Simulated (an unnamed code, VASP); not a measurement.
# Cross-check of BH56C124N (armchair C ribbon N=9 H2 edges) between VASP and the unnamed code

Aim: how closely do two programs agree when they are given the same cell, functional and k mesh? The cell is taken from a series of runs on this material, whose earlier steps may have relaxed, scaled, displaced or heated it; both programs get it as it stands.

Program: the unnamed code. Level of theory: plane waves, with VASP 6.6.1 beside it; PBE. Results are calculated unless marked as measured.

**1. The starting structure**

The cell holds 182 atoms: 124 C, 56 H, 1 B and 1 N. Its edges and angles: a = 17.981 Å, b = 8.760 Å, c = 30.108 Å, α = 90.0°, β = 90.0°, γ = 90.0°. Vacuum lies along a and b. The structure's axis is c.

**2. VASP: single point, PBE**

With cell and atoms fixed, the geometry can't cause a difference; cores, projectors, grids and the points listed under the comparison can.

Lines of VASP's logs that name or quote its potential files are left out.

INCAR reads:

```
SYSTEM = BH56C124N
PREC = Accurate
ENCUT = 520
EDIFF = 1E-06
NELM = 120
ISMEAR = -1
SIGMA = 0.05
LREAL = Auto
ALGO = Normal
GGA = PE
NBANDS = 407
LORBIT = 11
LWAVE = .FALSE.
LCHARG = .FALSE.
ISIF = 2
LASPH = .TRUE.
GGA_COMPAT = .FALSE.
EFERMI = MIDGAP
```

POSCAR reads:

```
BH56C124N
1.0
   17.9810000000      0.0000000000      0.0000000000
    0.0000000000      8.7600000000      0.0000000000
    0.0000000000      0.0000000000     30.1083302243
C H B N
124 56 1 1
Direct
    0.2210755020      0.5000000000      0.9984429240
    0.3628692300      0.5000000000      0.9998241870
    0.5000000000      0.5000000000      0.0001879250
    0.6371307700      0.5000000000      0.9998241870
    0.7789244980      0.5000000000      0.9984429240
    0.2210755020      0.5000000000      0.0491761240
    0.3628692300      0.5000000000      0.0477948600
    0.5000000000      0.5000000000      0.0474311220
    0.6371307700      0.5000000000      0.0477948600
    0.7789244980      0.5000000000      0.0491761240
    0.2952704060      0.5000000000      0.0721547240
    0.4312580600      0.5000000000      0.0714164070
    0.5687419400      0.5000000000      0.0714164070
    0.7047295940      0.5000000000      0.0721547240
    0.2952704060      0.5000000000      0.1183214660
    0.4312580600      0.5000000000      0.1190597840
    0.5687419400      0.5000000000      0.1190597840
    0.7047295940      0.5000000000      0.1183214660
    0.2210755020      0.5000000000      0.1413000670
    0.3628692300      0.5000000000      0.1426813300
    0.5000000000      0.5000000000      0.1430450680
    0.6371307700      0.5000000000      0.1426813300
    0.7789244980      0.5000000000      0.1413000670
    0.2210755020      0.5000000000      0.1920332670
    0.3628692300      0.5000000000      0.1906520030
    0.5000000000      0.5000000000      0.1902882650
    0.6371307700      0.5000000000      0.1906520030
    0.7789244980      0.5000000000      0.1920332670
    0.2952704060      0.5000000000      0.2150118670
    0.4312580600      0.5000000000      0.2142735500
[... 146 atom lines left out ...]
    0.1890601820      0.5991471360      0.9864997470
    0.1890601820      0.4008528640      0.9864997470
    0.8109398180      0.5991471360      0.9864997470
    0.8109398180      0.4008528640      0.9864997470
    0.2146529222      0.5000000000      0.4268908574
    0.2235399916      0.5000000000      0.4802111642
```

KPOINTS reads:

```
Automatic mesh
0
Gamma
1 1 3
0 0 0
```

The projector-augmented-wave data sets are C, H, B and N (PBE family, release 64).

Run with:

```
$ export OMP_NUM_THREADS=3
$ mpirun -np 1 vasp_std
```

Numbers of over 12 decimals in the logs are rounded to 6 here.

Log:

```text
[banner, memory and clock lines left out]
running    1 mpi-ranks, on    1 nodes
[...]
Offloading initialized ...    1 GPUs detected
[...]
LDA part: xc-table for (Slater+PW92), standard interpolation
 POSCAR, INCAR and KPOINTS ok, starting setup
[...]
entering main loop
       N       E                     dE             d eps       ncg     rms          rms(c)
DAV:   1     0.438060560313E+04    0.43806E+04   -0.21605E+05  1700   0.107E+03
DAV:   2    -0.637354105401E+03   -0.50180E+04   -0.47395E+04  2360   0.260E+02
DAV:   3    -0.143499870679E+04   -0.79764E+03   -0.79346E+03  2048   0.106E+02
DAV:   4    -0.146297491300E+04   -0.27976E+02   -0.27876E+02  2136   0.240E+01
[...]
DAV:  25    -0.135249030873E+04   -0.29231E-05   -0.20190E-07  1192   0.741E-04    0.266E-04
DAV:  26    -0.135249030977E+04   -0.10400E-05   -0.14307E-07  1168   0.476E-04    0.547E-04
DAV:  27    -0.135249031009E+04   -0.32659E-06   -0.43257E-08  1208   0.385E-04
   1 F= -.13524903E+04 E0= -.13524903E+04  d E =-.203267E-05
```

From OUTCAR (step 2):

```text
  FREE ENERGIE OF THE ION-ELECTRON SYSTEM (eV)
  ---------------------------------------------------
  free  energy   TOTEN  =     -1352.4903100927 eV

  energy  without entropy=    -1352.4903080600  energy(sigma->0) =    -1352.49030908
```

**3. The unnamed code: single point, PBE**

The unnamed code runs on its default PAW (the set named soft_2) files.

The same cell, functional, mesh and smearing now go to the unnamed code, which takes its cutoff from its data sets.

input.yaml reads:

```yaml
crystal:
  lattice:
    - [17.981, 0.0, 0.0]
    - [0.0, 8.76, 0.0]
    - [0.0, 0.0, 30.1083302243]
  atoms:
    - { symbol: C, position: [0.221075502, 0.5, 0.998442924] }
    - { symbol: C, position: [0.36286923, 0.5, 0.999824187] }
    - { symbol: C, position: [0.5, 0.5, 0.000187925] }
    - { symbol: C, position: [0.63713077, 0.5, 0.999824187] }
    - { symbol: C, position: [0.778924498, 0.5, 0.998442924] }
    - { symbol: C, position: [0.221075502, 0.5, 0.049176124] }
    - { symbol: C, position: [0.36286923, 0.5, 0.04779486] }
    - { symbol: C, position: [0.5, 0.5, 0.047431122] }
    - { symbol: C, position: [0.63713077, 0.5, 0.04779486] }
    - { symbol: C, position: [0.778924498, 0.5, 0.049176124] }
    - { symbol: H, position: [0.189060182, 0.599147136, 0.061119301] }
    - { symbol: H, position: [0.189060182, 0.400852864, 0.061119301] }
    - { symbol: H, position: [0.810939818, 0.599147136, 0.061119301] }
    - { symbol: H, position: [0.810939818, 0.400852864, 0.061119301] }
    - { symbol: C, position: [0.295270406, 0.5, 0.072154724] }
    - { symbol: C, position: [0.43125806, 0.5, 0.071416407] }
    - { symbol: C, position: [0.56874194, 0.5, 0.071416407] }
    - { symbol: C, position: [0.704729594, 0.5, 0.072154724] }
    - { symbol: C, position: [0.295270406, 0.5, 0.118321466] }
    - { symbol: C, position: [0.43125806, 0.5, 0.119059784] }
    - { symbol: C, position: [0.56874194, 0.5, 0.119059784] }
    - { symbol: C, position: [0.704729594, 0.5, 0.118321466] }
    - { symbol: H, position: [0.189060182, 0.599147136, 0.12935689] }
    - { symbol: H, position: [0.189060182, 0.400852864, 0.12935689] }
    - { symbol: H, position: [0.810939818, 0.599147136, 0.12935689] }
    - { symbol: H, position: [0.810939818, 0.400852864, 0.12935689] }
    - { symbol: C, position: [0.221075502, 0.5, 0.141300067] }
    - { symbol: C, position: [0.36286923, 0.5, 0.14268133] }
    - { symbol: C, position: [0.5, 0.5, 0.143045068] }
    - { symbol: C, position: [0.63713077, 0.5, 0.14268133] }
    - { symbol: C, position: [0.778924498, 0.5, 0.141300067] }
    - { symbol: C, position: [0.221075502, 0.5, 0.192033267] }
    - { symbol: C, position: [0.36286923, 0.5, 0.190652003] }
    - { symbol: C, position: [0.5, 0.5, 0.190288265] }
    - { symbol: C, position: [0.63713077, 0.5, 0.190652003] }
    - { symbol: C, position: [0.778924498, 0.5, 0.192033267] }
    - { symbol: H, position: [0.189060182, 0.599147136, 0.203976444] }
    - { symbol: H, position: [0.189060182, 0.400852864, 0.203976444] }
    - { symbol: H, position: [0.810939818, 0.599147136, 0.203976444] }
    - { symbol: H, position: [0.810939818, 0.400852864, 0.203976444] }
    - { symbol: C, position: [0.295270406, 0.5, 0.215011867] }
    - { symbol: C, position: [0.43125806, 0.5, 0.21427355] }
[... 6 lines left out ...]
    - { symbol: H, position: [0.189060182, 0.599147136, 0.272214032] }
    - { symbol: H, position: [0.189060182, 0.400852864, 0.272214032] }
    - { symbol: H, position: [0.810939818, 0.599147136, 0.272214032] }
    - { symbol: H, position: [0.810939818, 0.400852864, 0.272214032] }
[... 10 lines left out ...]
    - { symbol: H, position: [0.1896251199, 0.5987388512, 0.3472786058] }
    - { symbol: H, position: [0.1896251199, 0.4012611488, 0.3472786058] }
    - { symbol: H, position: [0.8108329097, 0.5991096917, 0.3468611286] }
    - { symbol: H, position: [0.8108329097, 0.4008903083, 0.3468611286] }
[... 8 lines left out ...]
    - { symbol: H, position: [0.1779428132, 0.6139650515, 0.41829372] }
    - { symbol: H, position: [0.1779428132, 0.3860349485, 0.41829372] }
    - { symbol: H, position: [0.8108192395, 0.5991113272, 0.4150623015] }
    - { symbol: H, position: [0.8108192395, 0.4008886728, 0.4150623015] }
    - { symbol: B, position: [0.2146529222, 0.5, 0.4268908574] }
[... 4 lines left out ...]
    - { symbol: "N", position: [0.2235399916, 0.5, 0.4802111642] }
[... 4 lines left out ...]
    - { symbol: H, position: [0.1945463503, 0.5923488428, 0.4918615003] }
    - { symbol: H, position: [0.1945463503, 0.4076511572, 0.4918615003] }
    - { symbol: H, position: [0.810705008, 0.5991521176, 0.4896750972] }
    - { symbol: H, position: [0.810705008, 0.4008478824, 0.4896750972] }
[... 8 lines left out ...]
    - { symbol: H, position: [0.1886528801, 0.5997104649, 0.5586355412] }
    - { symbol: H, position: [0.1886528801, 0.4002895351, 0.5586355412] }
[... 64 lines left out ...]
    - { symbol: H, position: [0.189060182, 0.599147136, 0.918262158] }
    - { symbol: H, position: [0.189060182, 0.400852864, 0.918262158] }
    - { symbol: H, position: [0.810939818, 0.599147136, 0.918262158] }
    - { symbol: H, position: [0.810939818, 0.400852864, 0.918262158] }
    - { symbol: C, position: [0.295270406, 0.5, 0.929297581] }
    - { symbol: C, position: [0.43125806, 0.5, 0.928559264] }
    - { symbol: C, position: [0.56874194, 0.5, 0.928559264] }
    - { symbol: C, position: [0.704729594, 0.5, 0.929297581] }
    - { symbol: C, position: [0.295270406, 0.5, 0.975464324] }
    - { symbol: C, position: [0.43125806, 0.5, 0.976202641] }
    - { symbol: C, position: [0.56874194, 0.5, 0.976202641] }
    - { symbol: C, position: [0.704729594, 0.5, 0.975464324] }
    - { symbol: H, position: [0.189060182, 0.599147136, 0.986499747] }
    - { symbol: H, position: [0.189060182, 0.400852864, 0.986499747] }
    - { symbol: H, position: [0.810939818, 0.599147136, 0.986499747] }
    - { symbol: H, position: [0.810939818, 0.400852864, 0.986499747] }
kpoints:
  mp_grid: { grid: [1, 1, 3] }
scf:
  occupations: { method: fermi_dirac, width: 0.05 }
hamiltonian:
  xc: pbe
output:
  transmission:
    e_range: [-1.5, 1.5]
    de: 0.035
    kmesh: [1, 1]
    reduced_basis: true
    leads: [[156, 0]]
  dos: { projected: true, e_range: [-4, 3] }
  write_potential: true
  write_density: true
  volumetric_format: npy
  elf: true
```

Run with:

```
$ dft run input.yaml --threads 16 --pin off --max-ram 61440MiB --backend cuda --events-out ev --progress --plain --runs-dir out --max-vram 78GiB
```

Log:

```text
Engine: dft, aarch64-unknown-linux-gnu
Pseudopotentials: kind: paw
Pseudopotential: C, paw, valence charge 4, recommended cutoff 420 eV (normal), C.paw
Pseudopotential: H, paw, valence charge 1, recommended cutoff 420 eV (normal), H.paw
Pseudopotential: B, paw, valence charge 3, recommended cutoff 420 eV (normal), B.paw
Pseudopotential: N, paw, valence charge 5, recommended cutoff 420 eV (normal), N.paw
Functional definition: PBE
  parameter kappa = 0.804
  parameter beta = 0.066725
  exchange = pbe_x(kappa = kappa, mu = beta*pi^2/3)
  correlation = pbe_c(beta = beta)
device memory: the entry about to start is reckoned to put 30.5 GiB on a device that reports 140.8 GiB free (of which the cap on the GPU budget leaves the run 78.0 GiB)
GPU FFT provider: cuFFT
GPU libraries: cuBLAS 13.8.1, cuFFT 12.4.0, cuSOLVER 12.3.2
GPU matrix products: emulated (plane waves: as basis.precision tells), large ones in fixed point in workspaces of 1.00 GiB
Crystal: 182 atoms, lattice volume = 4742.470 Å³
Basis set: ecut = 420 eV, 92729 PW (Γ)
Bands: 462, of which v1, the nominal top of the filled ones, is band 280 counted from 1 (279 counted from 0)
Symmetry: 2 space group operations
Space group: Pm (ITA 6), of the structure as read, at distance tolerance 1.7e-4 Å
k-points: 2 of 3 (time reversal used)
Non-local potential: C, projectors of the file, l = 0: 2, l = 1: 2, l = 2: 1
Non-local potential: H, projectors of the file, l = 0: 2, l = 1: 1
Non-local potential: B, projectors of the file, l = 0: 2, l = 1: 2, l = 2: 1
Non-local potential: N, projectors of the file, l = 0: 2, l = 1: 2, l = 2: 1
PAW form: soft (Blöchl's): semilocal exchange-correlation on the pseudo side does not see the compensation charge
PAW one-centre angular grid: C, 110 points (default); XC on 64 Gauss nodes
PAW one-centre angular grid: H, 110 points (default); XC on 64 Gauss nodes
PAW one-centre angular grid: B, 110 points (default); XC on 64 Gauss nodes
PAW one-centre angular grid: N, 110 points (default); XC on 64 Gauss nodes
Initial density: superposition of atomic densities (neutral atoms: chi_scale 0, normalization atom), corrected by the library's trained network
Initial wavefunctions: pseudopotential atomic-orbital guess
GPU buffer pool allocated for 1620000 grid points (all kernels)
GPU transforms: local potential and band sums: pruned to the plane-wave sphere, on 125×60×216
Functional: x = pbe(κ = 0.804, μ = 0.219515), c = pbe(β = 0.066725)
SCF iter   1: F=—  HF=-32549.944491 eV  |F-HF|=—  |Δ(HF+E_count)|=         —  Δρ=3.25e-3  dr2=1.87e0  ethr=1.77e-3  ⟨swp⟩=6.0  Hψ=4195  notcnv=0  defer=283
preconditioner: auto → Resta (q_TF=auto, 1.911 Å⁻¹)  ε∞=1.8  [insulator: Δε(μ)=1.462 eV  Ē_g=14.336 eV  σ=0.050 eV  W_gap=1.00  n_scr=572 (ndim 8)  ℏωp=12.8 eV  f_vac=0.647  D(μ)=0.00/eV (n_scr^D=0)  ε∞_Penn≈1.8  vacuum switching on, ρ_ref=1.5e-2 e/Å³]
SCF iter   2: F=—  HF=-32549.439133 eV  |F-HF|=—  |Δ(HF+E_count)|=   5.05e-1  Δρ=2.17e-3  dr2=4.15e-1  ethr=3.34e-4  ⟨swp⟩=2.0  Hψ=1282  notcnv=0  defer=342
SCF iter   3: F=—  HF=-32549.409558 eV  |F-HF|=—  |Δ(HF+E_count)|=   2.96e-2  Δρ=1.21e-3  dr2=2.23e-1  ethr=7.41e-5  ⟨swp⟩=3.5  Hψ=1523  notcnv=0  defer=342
SCF iter   4: F=—  HF=-32549.382057 eV  |F-HF|=—  |Δ(HF+E_count)|=   2.75e-2  Δρ=5.42e-4  dr2=2.53e-2  ethr=3.98e-5  ⟨swp⟩=2.5  Hψ=997  notcnv=0  defer=342
SCF iter   5: F=—  HF=-32549.384429 eV  |F-HF|=—  |Δ(HF+E_count)|=   2.37e-3  Δρ=2.35e-4  dr2=6.17e-3  ethr=4.52e-6  ⟨swp⟩=2.0  Hψ=1235  notcnv=0  defer=342
SCF iter   6: F=—  HF=-32549.384675 eV  |F-HF|=—  |Δ(HF+E_count)|=   2.46e-4  Δρ=8.80e-5  dr2=3.76e-4  ethr=1.10e-6  ⟨swp⟩=2.0  Hψ=937  notcnv=0  defer=342
SCF iter   7: F=—  HF=-32549.385224 eV  |F-HF|=—  |Δ(HF+E_count)|=   5.49e-4  Δρ=3.67e-5  dr2=8.62e-5  ethr=6.72e-8  ⟨swp⟩=2.0  Hψ=964  notcnv=0  defer=342
SCF iter   8: F=—  HF=-32549.383904 eV  |F-HF|=—  |Δ(HF+E_count)|=   1.32e-3  Δρ=1.60e-5  dr2=1.65e-5  ethr=1.54e-8  ⟨swp⟩=2.0  Hψ=1205  notcnv=0  defer=342
SCF iter   9: F=—  HF=-32549.383908 eV  |F-HF|=—  |Δ(HF+E_count)|=   4.46e-6  Δρ=6.90e-6  dr2=1.49e-6  ethr=2.95e-9  ⟨swp⟩=2.0  Hψ=975  notcnv=0  defer=342
SCF iter  10: F=—  HF=-32549.383910 eV  |F-HF|=—  |Δ(HF+E_count)|=   1.97e-6  Δρ=2.38e-6  dr2=2.29e-7  ethr=2.66e-10  ⟨swp⟩=2.0  Hψ=1056  notcnv=0  defer=342
SCF iter  11: F=-32549.383910 eV  HF=-32549.383910 eV  |F-HF|=9.96e-9  |Δ(HF+E_count)|=   2.17e-7  Δρ=7.74e-7  dr2=3.61e-8  ethr=1.79e-11  ⟨swp⟩=36.5  Hψ=8705  notcnv=0
SCF 1 converged in 11 iterations: F = -32549.383910 eV  dr2 = 3.61e-8
  greatest PAW one-centre occupation: 0.794 electrons in one spin orbital (limit 2), on the N atom at site 83 (counted from 0), in its partial waves of l = 0
transmission: 6 of 45 steps passed
transmission: 9 of 45 steps passed
[...]
transmission: 32 of 45 steps passed
[...]
k-point 1: bands = [... 276 lower, -1.9858, -1.7732, -1.5856, -1.3930, 0.0620, 0.2352, 0.2479, 0.5695, ... 178 higher]
--- Transmission ---
  basis      : 1377 plane waves across, 45 finite elements along
  points     : 1, standing for a mesh of 1 x 1
  on the GPU : 1 of these points
  filling    : by a second SCF (3 iterations) under fermi_dirac of width 0.025852 eV on a mesh of 1 x 1 x 5, whose Fermi level is -0.663857 eV
  energies   : 86 from -1.500000 to 1.475000 eV about the Fermi level, 0.035000 eV apart; the leads are filled to 0.000000 eV, and channels, transmission and decay are at 0.005000 eV
  crystal 0  : C18H8, at the sites [156, 0], period 4.3012 Å, over 23.16 Å; its Hamiltonian steps by up to 97.3 meV: too much for a lead, lay more layers or, if its atoms are ordered, name the step of that order
    offset         : up to 0.0000 Å between an atom of the period and one for which it stands
    filled         : 6.2 meV under the level at which it is neutral
    channels       : 0.000000e0 a spin
    conductance    : 5.5892e1 S/m² at 300 K; may be off by some 0.0 % by where its bands' edges are placed, 3.4 % from the distance to neutral
    slowest decay  : 0.1293 /Å at (0.0000, 0.0000)
  junction   : crystal 0 to crystal 0, 1.08 to 26.89 Å
    transmission   : 0.000000e0 a spin
    conductance    : 7.9093e0 S/m² at 300 K (4.3755e0 on every other energy)
    error estimate : 44.7 % from the energy spacing and 0.0 % from band edges of the leads and from resonances (wavevectors taken as independent; lower de), 818.6 % from the steps of its leads' Hamiltonians or their offsets (lay more layers), 2.3 % from the distance to neutral
    resistance     : 1.0854e11 Ω µm² beyond half of each lead's own
```

Wall time 6.7 min (1 × NVIDIA GB200 (shared by up to 2 runs) with 16 threads of Arm Neoverse V2, shared host); peak memory 18 GiB.

Reading the cycles: dr2 is the Hartree energy of the density residual (eV), the measure of convergence; HF is the Harris–Foulkes estimate of the energy, which meets the free energy F at convergence.

**4. Side by side**

Known differences besides the potentials themselves: the cutoff is 420 eV in the unnamed code and 520 eV in VASP (PREC = Accurate, projectors in real space). Total energies have different zeros and are not compared.

Both answers:

| quantity | unnamed code | VASP | difference |
| --- | --- | --- | --- |
| gap on the k mesh (eV) | 1.390 | 1.391 | 0.000 |

A gap on the mesh is an upper bound, since the band edges may lie between its points.

**5. Results**

* difference in gap on the k mesh (single point, PBE): -4.0e-5 eV

**Reading.** The difference in gap on the k mesh is -4.0e-5 eV (single point, PBE), within the 0.08 eV picked in this series as the mark of a large difference. How closely two codes agree says nothing of how well the functional describes the real material.

[Lines on the potential files, build, host, timing and source positions are cut from VASP's logs without a mark.]

[Logs are printed without paths, hosts, clocks, repeated set-up lines and the standing remarks that a program may print on its own settings, such as how far it seeks lower states.]

[Hosts, paths, dates, database ids (printed as entryN), source tags and the programs' standing remarks are cut or masked in the printed files.]

[VASP runs that did not converge can be left out without a line of their own.]
